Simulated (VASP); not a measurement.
# SnBrCl3 (Imm2) in VASP: single point with PBE

Aim: the single point of SnBrCl3 with PBE.

All numbers are computed with VASP 6.6.1; they aren't measurements. Logs are shortened: lines on timing, memory, paths and dates and some standing lists are left out, and cuts for length are marked.

**1. The cell of the first run**

The structure is orthorhombic, space group Imm2 (No. 44). Conventional cell: a = 3.881 Å, b = 7.531 Å, c = 11.844 Å, α = 90.00°, β = 90.00°, γ = 90.00°. Sn (site symmetry mm2) has 5 Cl at 2.34 to 2.62 Å and 1 Br at 2.48 Å within 3.1 Å. Within 3.3 Å of Br (site symmetry mm2) lie 1 Sn at 2.48 Å. Within 3.1 Å of Cl (site symmetry mm2) lie 1 Sn at 2.34 Å. Cl (site symmetry m) has 2 Sn at 2.62 Å and 3 Cl at 3.50 to 3.52 Å and 2 Br at 3.62 Å within 3.7 Å.

**2. Single point, PBE**

File INCAR:

```
SYSTEM = SnBrCl3
PREC     = Accurate       ! precision mode
ENCUT    = 520            ! plane-wave cutoff, eV
EDIFF    = 1E-6           ! SCF threshold, eV
ISMEAR   = 0              ! smearing method
SIGMA    = 0.15           ! smearing width, eV
LREAL    = .FALSE.        ! projectors in reciprocal space
LASPH    = .TRUE.         ! aspherical terms in the spheres
NELM     = 60             ! most SCF steps
ALGO     = Normal         ! electronic algorithm
ISIF     = 2              ! what is computed and relaxed
LWAVE    = .FALSE.        ! write WAVECAR
LCHARG   = .FALSE.        ! write CHGCAR
GGA      = PE             ! functional
NBANDS   = 29             ! bands
```

File KPOINTS:

```
regular mesh
0
G
  4 4 4
  0 0 0
```

File POSCAR:

```
SnBrCl3
1.0
   -1.9405930148      3.7656351599      5.9218788123
    1.9405930148     -3.7656351599      5.9218788123
    1.9405930148      3.7656351599     -5.9218788123
Sn Br Cl
1 1 3
Direct
    0.0005256747      0.0005256747      0.0000000000
    0.2102685746      0.2102685746      0.0000000000
    0.8033518795      0.8033518795      0.0000000000
    0.2325627782      0.4989269356      0.7336358425
    0.7652910931      0.4989269356      0.2663641575
```

Potentials or basis: VASP PAW PBE potentials, release 64 (Sn_d, Br, Cl).

Command:

```sh
> cat potpaw_PBE.64/Sn_d/POTCAR potpaw_PBE.64/Br/POTCAR potpaw_PBE.64/Cl/POTCAR > POTCAR
> mpirun -np 1 vasp_std > vasp.out
```

OUTCAR:

```text
SYSTEM = SnBrCl3
   PREC = Accurate
   ENCUT = 520
   EDIFF = 1E-6
   ISMEAR = 0
   LREAL = .FALSE.
   LASPH = .TRUE.
   NELM = 60
   ISIF = 2
   GGA = PE

 ion  position               nearest neighbor table
   1  0.001  0.001  0.000-   3 2.34   2 2.48   5 2.62   5 2.62   4 2.62   4 2.62
   2  0.210  0.210  0.000-   1 2.48
   3  0.803  0.803  0.000-   1 2.34
   4  0.233  0.499  0.734-   1 2.62   1 2.62
   5  0.765  0.499  0.266-   1 2.62   1 2.62

  LATTYP: Found a body centered orthorhombic cell.
 ALAT       =     3.8811860296
 B/A-ratio  =     1.9404558973
 C/A-ratio  =     3.0515820510

  Lattice vectors:

 A1 = (  -1.9405930148,   3.7656351599,   5.9218788123)
 A2 = (   1.9405930148,  -3.7656351599,   5.9218788123)
 A3 = (   1.9405930148,   3.7656351599,  -5.9218788123)

Analysis of symmetry for initial positions (statically):
=====================================================================
 Subroutine PRICEL returns:
 Original cell was already a primitive cell.

 Routine SETGRP: Setting up the symmetry group for a
 body centered orthorhombic supercell.

 Subroutine GETGRP returns: Found  4 space group operations
 (whereof  4 operations were pure point group operations)
 out of a pool of  8 trial point group operations.

The static configuration has the point symmetry C_2v.

Analysis of symmetry for dynamics (positions and initial velocities):
=====================================================================
 Subroutine PRICEL returns:
 Original cell was already a primitive cell.

 Routine SETGRP: Setting up the symmetry group for a
 body centered orthorhombic supercell.

 Subroutine GETGRP returns: Found  4 space group operations
 (whereof  4 operations were pure point group operations)
 out of a pool of  8 trial point group operations.

The dynamic configuration has the point symmetry C_2v.

 Subroutine INISYM returns: Found  4 space group operations
 (whereof  4 operations are pure point group operations),
 and found     1 'primitive' translations

----------------------------------------------------------------------------------------

                                     Primitive cell

  volume of cell :     173.0981

  direct lattice vectors                    reciprocal lattice vectors
[... 85 lines left out ...]
   NELM   =     60;   NELMIN=  2; NELMDL= -5     # of ELM steps
   EDIFF  = 0.1E-05   stopping-criterion for ELM
   LREAL  =      F    real-space projection
   EDIFFG = 0.1E-04   stopping-criterion for IOM
   NSW    =      0    number of steps for IOM
   IBRION =     -1    ionic relax: 0-MD 1-quasi-New 2-CG
   NFREE  =      0    steps in history (QN), initial steepest desc. (CG)
   ISIF   =      2    stress and relaxation
   ISYM   =      2    0-nonsym 1-usesym 2-fastsym
   POTIM  = 0.5000    time-step for ionic-motion
   TEBEG  =    0.0;   TEEND  =   0.0 temperature during run
   PSTRESS=    0.0 pullay stress
   NELECT =      42.0000    total number of electrons
   NUPDOWN=      -1.0000    fix difference up-down
   EMIN   =  10.00;   EMAX   =-10.00  energy-range for DOS
   EFERMI =   0.00;   METHOD = LEGACY
   ISMEAR =     0;   SIGMA  =   0.15  broadening in eV -4-tet -1-fermi 0-gaus
   EFERMI_NEDOS =   21; number of points for ismear=-14 and -15
   IALGO  =     38    algorithm
   IMIX   =      4    mixing-type and parameters
     AMIX     =   0.40;   BMIX     =  1.00
     AMIX_MAG =   1.60;   BMIX_MAG =  1.00
  volume/ion in A,a.u.               =      34.62       233.62
  Fermi-wavevector in a.u.,A,eV,Ry     =   1.021082  1.929565 14.185543  1.042608
  Thomas-Fermi vector in A             =   2.154687
   LORBIT       =      0    0 simple, 1 ext, 2 COOP (PROOUT), +10 PAW based schemes
   GGA     = PE    functional components
   LHFCALC =     F    Hartree Fock is set to
   AEXX    =    0.0000 exact exchange contribution
   IVDW    =     0    specifies the selected vdW correction
   LEPSILON=     F    determine dielectric tensor
   LRPA    =     F    only Hartree local field effects (RPA)
 non-spin polarized calculation
 Gauss-broadening in eV      SIGMA  =   0.15
  energy-cutoff  :      520.00
  volume of cell :      173.10
 maximum number of plane-waves:      4679
   NGX = 27   NGY = 27   NGZ = 27

 number of electron      41.9999999 magnetization

 Free energy of the ion-electron system (eV)
  ---------------------------------------------------
  ext. energy  EPLUGINS =         0.00000000
  ---------------------------------------------------
  free energy    TOTEN  =       -14.94287413 eV

  energy without entropy =      -14.94287413  energy(sigma->0) =      -14.94287413

 E-fermi :   0.2784     XC(G=0):  -7.3096

 val. band max:       -0.4708162736   @ k =   0.5000   0.5000   0.5000
 cond. band min:       0.9791531675   @ k =   0.0000   0.0000   0.0000
 fundamental gap:      1.4499694411
 Fermi energy:         0.2784443226

 k-point     1 :       0.0000    0.0000    0.0000
  band No.  band energies     occupation
      1     -21.8882      2.00000
      2     -21.8687      2.00000
      3     -21.8564      2.00000
      4     -21.7357      2.00000
      5     -21.7049      2.00000
      6     -15.3325      2.00000
[... 565 lines left out ...]
     28       7.8944      0.00000
     29       8.5449      0.00000

------------------------ aborting loop because EDIFF is reached ----------------------------------------

  FORCE on cell =-STRESS in cart. coord.  units (eV):
  Direction    XX          YY          ZZ          XY          YZ          ZX
  --------------------------------------------------------------------------------------
  -------------------------------------------------------------------------------------
  Total       -0.2603081      0.2077936      0.2706701      0.0000000      0.0000000      0.0000000
  in kB       -2.4093838      1.9233158      2.5052937      0.0000000      0.0000000      0.0000000
  external PRESSURE =       0.6730753 kB  Pullay stress =       0.0000000 kB

 VOLUME and BASIS-vectors are now :
 -----------------------------------------------------------------------------
  energy-cutoff  :      520.00
  volume of cell :      173.10
      direct lattice vectors                 reciprocal lattice vectors
    -1.940593015  3.765635160  5.921878812     0.000000000  0.132779725  0.084432663
     1.940593015 -3.765635160  5.921878812     0.257653200  0.000000000  0.084432663
     1.940593015  3.765635160 -5.921878812     0.257653200  0.132779725  0.000000000

 POSITION                                       TOTAL-FORCE (eV/Angst)
 -----------------------------------------------------------------------------------
      0.00000      0.00000      0.00623        -0.000000     -0.000000     -0.017266
      0.00000      0.00000      2.49037        -0.000000     -0.000000      0.026599
      0.00000      0.00000      9.51470         0.000000     -0.000000      0.002935
      1.94059      1.75957     -0.01271         0.000000      0.012308     -0.006134
     -0.00000      2.00606      5.90917         0.000000     -0.012308     -0.006134
 -----------------------------------------------------------------------------------
    total drift:                                0.000001     -0.000000      0.000060

  FREE ENERGIE OF THE ION-ELECTRON SYSTEM (eV)
  ---------------------------------------------------
  free  energy   TOTEN  =       -14.9428741309 eV

  energy  without entropy=      -14.9428741309  energy(sigma->0) =      -14.94287413
```

OSZICAR:

```text
N       E                     dE             d eps       ncg     rms          rms(c)
DAV:   1     0.401868678823E+03    0.40187E+03   -0.18351E+04  1054   0.140E+03
DAV:   2     0.389634214184E+02   -0.36291E+03   -0.34731E+03  1233   0.345E+02
DAV:   3    -0.137256576615E+02   -0.52689E+02   -0.52260E+02  1186   0.138E+02
DAV:   4    -0.158638850630E+02   -0.21382E+01   -0.21303E+01  1395   0.334E+01
DAV:   5    -0.159289550957E+02   -0.65070E-01   -0.65052E-01  1507   0.531E+00    0.840E+00
DAV:   6    -0.150470041806E+02    0.88195E+00   -0.11047E+00  1460   0.133E+01    0.610E+00
DAV:   7    -0.149506547065E+02    0.96349E-01   -0.51145E-01  1451   0.479E+00    0.215E+00
DAV:   8    -0.149432524664E+02    0.74022E-02   -0.61123E-02  1452   0.218E+00    0.610E-01
DAV:   9    -0.149427334363E+02    0.51903E-03   -0.80514E-03  1499   0.718E-01    0.145E-01
DAV:  10    -0.149428006700E+02   -0.67234E-04   -0.69121E-04  1247   0.186E-01    0.809E-02
DAV:  11    -0.149428703158E+02   -0.69646E-04   -0.20001E-04  1233   0.920E-02    0.267E-02
DAV:  12    -0.149428713119E+02   -0.99602E-06   -0.26365E-05  1497   0.293E-02    0.180E-02
DAV:  13    -0.149428738907E+02   -0.25788E-05   -0.11257E-05  1195   0.182E-02    0.637E-03
DAV:  14    -0.149428741309E+02   -0.24026E-06   -0.14400E-06   937   0.111E-02
   1 F= -.14942874E+02 E0= -.14942874E+02  d E =-.569798E-12
```

It took 2 min on 1 thread of Intel Xeon Platinum 8488C (Sapphire Rapids), shared host; peak memory 0.43 GiB.

What came out:

```yaml
Free_energy: -14.9429 eV
Pressure: 0.1 GPa
Largest_force: 0.027 eV/Å
Band_gap_on_the_k_mesh: 1.45 eV (least direct gap 1.48 eV)
```

Forces in eV/Å, atoms in the order of the input:
```
Sn   0.000  0.000 -0.017
Br   0.000  0.000  0.027
Cl   0.000  0.000  0.003
Cl   0.000  0.012 -0.006
Cl   0.000 -0.012 -0.006
```

Levels at points of the mesh, in eV from the valence-band top:
```csv
k point,band 17,band 18,band 19,band 20,band 21,band 22,band 23,band 24,band 25,band 26
"(0.00, 0.00, 0.00)",-1.20,-0.87,-0.77,-0.42,-0.03,1.45,4.01,5.64,6.34,6.70
"(0.50, 0.00, 0.00)",-1.54,-1.05,-0.75,-0.47,-0.02,1.81,3.86,5.65,6.76,7.74
"(0.00, 0.50, 0.00)",-1.63,-1.36,-1.13,-0.80,-0.53,2.00,5.36,6.25,6.83,7.86
"(0.50, 0.50, 0.00)",-1.58,-1.39,-1.09,-0.76,-0.52,2.06,5.81,6.04,6.91,8.24
"(0.50, 0.50, 0.50)",-1.72,-1.39,-0.74,-0.40,0.00,1.85,4.03,5.53,7.15,7.49
```

Caveat: the k points lie up to 0.43 Å⁻¹ apart; spin-orbit coupling is left out, which moves the levels of the heavy elements; this functional lacks dispersion, which binds layers or chains, so the pressure and a relaxed spacing across them are unreliable.
